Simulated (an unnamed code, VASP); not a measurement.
# Cross-check of TiC (wurtzite type (invented)) between VASP and the unnamed code, part 2 of 2

One calculation is typed for both programs; each brings its own data sets. How far apart do they land? The cell is generated by rule, not measured, and may not be a known phase. Of the first pair: The two relaxations start from unlike cells of this crystal (the structure described is the unnamed code's start), so only their ends are compared.

VASP 6.6.1 and the unnamed code.

So far: Set-up; VASP: relaxation of cell and atoms, LDA, pair 1; the unnamed code: relaxation of cell and atoms, LDA, pair 1; Comparison.

## (5) VASP: relaxation of cell and atoms, LDA, pair 2

Level of this step: LDA; plane waves and PAW (Ti_sv, C); invented cell (VASP).

The relaxed volume is the usual yardstick between codes: in a stiff, nearly cubic crystal its relative difference is about their pressure difference at one cell divided by the bulk modulus. Its start cell is another than that of the pair before, and may be another structure of the material.

Input file INCAR:

```
SYSTEM = TiC
PREC = Accurate
ENCUT = 600
EDIFF = 1E-07
NELM = 120
ISMEAR = 0
SIGMA = 0.1
LREAL = .FALSE.
ALGO = Normal
GGA = CA
NBANDS = 22
LASPH = .TRUE.
LORBIT = 11
LWAVE = .FALSE.
LCHARG = .FALSE.
ISIF = 3
IBRION = 2
NSW = 80
EDIFFG = -0.005
GGA_COMPAT = .FALSE.
NELMIN = 4
KPAR = 2
```

Input file POSCAR:

```
TiC
1.0
    3.5531730000      0.0000000000      0.0000000000
   -1.7765860000      3.0771380000      0.0000000000
    0.0000000000      0.0000000000      4.2278460000
Ti C
2 2
Direct
    0.3333331854      0.6666665583      0.9414214709
    0.6666665332      0.3333334417      0.4414214709
    0.3333331854      0.6666665583      0.4335784700
    0.6666665332      0.3333334417      0.9335784700
```

Input file KPOINTS:

```
Automatic mesh
0
Gamma
15 15 10
0 0 0
```

The projector-augmented-wave data sets are Ti_sv and C (LDA family, release 64).

Command:

```console
mpirun -np 2 vasp_std
```

Numbers of over 12 decimals in the logs are rounded to 6 here.

What it wrote:

```text
[... set-up lines as in an earlier step ...]
 entering main loop
       N       E                     dE             d eps       ncg     rms          rms(c)
DAV:   1     0.383561875623E+03    0.38356E+03   -0.17840E+04  7136   0.192E+03
DAV:   2     0.224664253184E+01   -0.38132E+03   -0.36665E+03  7274   0.530E+02
DAV:   3    -0.482938928639E+02   -0.50541E+02   -0.48865E+02 12568   0.158E+02
DAV:   4    -0.514128691331E+02   -0.31190E+01   -0.31131E+01  9640   0.390E+01
[...]
DAV:  15    -0.398125580143E+02    0.58341E-06   -0.10819E-05 10212   0.257E-02    0.633E-03
DAV:  16    -0.398125577123E+02    0.30195E-06   -0.17666E-06 10052   0.923E-03    0.167E-03
DAV:  17    -0.398125577166E+02   -0.43065E-08   -0.86926E-08  5964   0.306E-03
   1 F= -.39812558E+02 E0= -.39811690E+02  d E =-.398126E+02
[...]
2 F= -.39816009E+02 E0= -.39815132E+02  d E =-.345169E-02
[...]
3 F= -.39817158E+02 E0= -.39816225E+02  d E =-.460047E-02
[...]
4 F= -.39816859E+02 E0= -.39815932E+02  d E =0.299588E-03
[...]
5 F= -.39817323E+02 E0= -.39816392E+02  d E =-.164977E-03
[...]
6 F= -.39817328E+02 E0= -.39816397E+02  d E =-.529761E-05
 trial-energy change:   -0.000005  1 .order   -0.000006   -0.000012    0.000001
 step:   1.0112(harm=  1.0112)  dis= 0.00026  next Energy=   -39.817329 (dE=-0.566E-05)
 reached required accuracy - stopping structural energy minimisation
```

OUTCAR, selected parts (step 5):

```text
  Total        0.0050797      0.0050797     -0.0075644      0.0000000      0.0000000      0.0000000
  in kB        0.1760090      0.1760090     -0.2621028      0.0000000      0.0000000      0.0000000
  external PRESSURE =       0.0299717 kB  Pullay stress =       0.0000000 kB

 POSITION                                       TOTAL-FORCE (eV/Angst)
 -----------------------------------------------------------------------------------
      0.00000      2.05284      3.95967         0.000000     -0.000000     -0.002356
      1.77781      1.02642      1.84801        -0.000000      0.000000     -0.002356
      0.00000      2.05284      1.84738         0.000000     -0.000000      0.002356
      1.77781      1.02642      3.95903         0.000000      0.000000      0.002356
 -----------------------------------------------------------------------------------
    total drift:                                0.002018     -0.000163      0.000235

  FREE ENERGIE OF THE ION-ELECTRON SYSTEM (eV)
  ---------------------------------------------------
  free  energy   TOTEN  =       -39.8173284633 eV

  energy  without entropy=      -39.8154651715  energy(sigma->0) =      -39.81639682

[... 1 part as in an earlier step ...]

[... 3 further parts left out ...]
[key lines of the parts left out:]
E-fermi :   7.3246
```

## (6) the unnamed code: relaxation of cell and atoms, LDA, pair 2

The same cell, functional (in two slightly different forms), mesh and smearing now go to the unnamed code, which takes its cutoff from its data sets.

The cell is taken from a series of runs on this material, whose earlier steps may have relaxed, scaled, displaced or heated it; both programs get it as it stands.

Input file input.yaml:

```yaml
crystal:
  lattice:
    - [3.5531727326, 0.0, 0.0]
    - [-1.7765863663, 3.0771378504, 0.0]
    - [0.0, 0.0, 4.2278462192]
  atoms:
    - { symbol: Ti, position: [0.3333333333, 0.6666666667, -0.05857853] }
    - { symbol: Ti, position: [0.6666666667, 0.3333333333, 0.44142147] }
    - { symbol: C, position: [0.3333333333, 0.6666666667, 0.43357853] }
    - { symbol: C, position: [0.6666666667, 0.3333333333, 0.93357853] }
kpoints:
  mp_grid: { grid: [15, 15, 10] }
hamiltonian:
  xc: lda
scf:
  occupations: { method: gaussian, width: 0.1 }
output:
  forces: true
  stress: true
  eigenvalues: true
  write_density: true
  write_potential: true
  elf: true
  volumetric_format: npy
relax:
  adjacent_minimum: "off"
  f_tol: 0.005
  max_steps: 80
  cell: { stress_tol: 0.05 }
```

Command:

```console
dft run input.yaml --threads 2 --pin off --max-ram 5120MiB --backend cpu --events-out ev --progress --plain --runs-dir out
```

What it wrote:

```text
[...]
Crystal: 4 atoms, lattice volume = 46.226 Å³
Basis set: ecut = 420 eV, 909 PW (Γ)
Bands: 20, of which v1, the nominal top of the filled ones, is band 16 counted from 1 (15 counted from 0)
Symmetry: 12 space group operations
[...]
k-points: 162 of 2250 (time reversal used)
[...]
--- Relaxed structure (6 steps of the walk, 6 accepted, 1 SCFs on fresh bases) ---
[...]
cell:  # Å, volume = 46.1446 Å³
    - [3.553284, 0.0, 0]
    - [-1.776642, 3.077234, 0]
    - [0, 0.0, 4.220174]
  atoms:
    - { symbol: Ti, position: [0.333333, 0.666667, -0.062503] }
    - { symbol: Ti, position: [0.666667, 0.333333, 0.437497] }
    - { symbol: C, position: [0.333333, 0.666667, 0.437503] }
    - { symbol: C, position: [0.666667, 0.333333, 0.937503] }
[key lines of the parts left out:]
SCF converged after 7 iterations
Free energy (F): -5389.092505 eV
Fermi energy:    11.894850 eV
P = ⅓ Tr σ = -0.0038 GPa (-0.038 kbar)
```

The job ended after 51 s (2 threads of Arm Neoverse V2, shared host).

## (7) Comparison

The two programs side by side:

```
                                         quantity  unnamed  VASP  difference
                                      volume (Å³)   46.14  46.24     -0.21 %
edge a after relaxation, in the typed setting (Å)   3.553  3.556     -0.06 %
edge c after relaxation, in the typed setting (Å)   4.220  4.223     -0.07 %
```

## (8) Summary of results

| Item | Value |
| --- | --- |
| difference in volume (relaxation of cell and atoms, LDA, pair 1) | -0.072 % |
| difference in volume (relaxation of cell and atoms, LDA, pair 2) | -0.21 % |

What this shows: The difference in volume is -0.21 % (relaxation of cell and atoms, LDA, pair 2), within the 1.2 % picked in this series as the mark of a large difference, as far as the stopping tolerances let one tell. How closely two codes agree says nothing of how well the functional describes the real material.

[Lines on the potential files, build, host, timing and source positions are cut from VASP's logs without a mark.]

[Logs are printed without paths, hosts, clocks, repeated set-up lines and the standing remarks that a program may print on its own settings, such as how far it seeks lower states.]

[Hosts, paths, dates, database ids (printed as entryN), source tags and the programs' standing remarks are cut or masked in the printed files.]

[VASP runs that did not converge can be left out without a line of their own.]
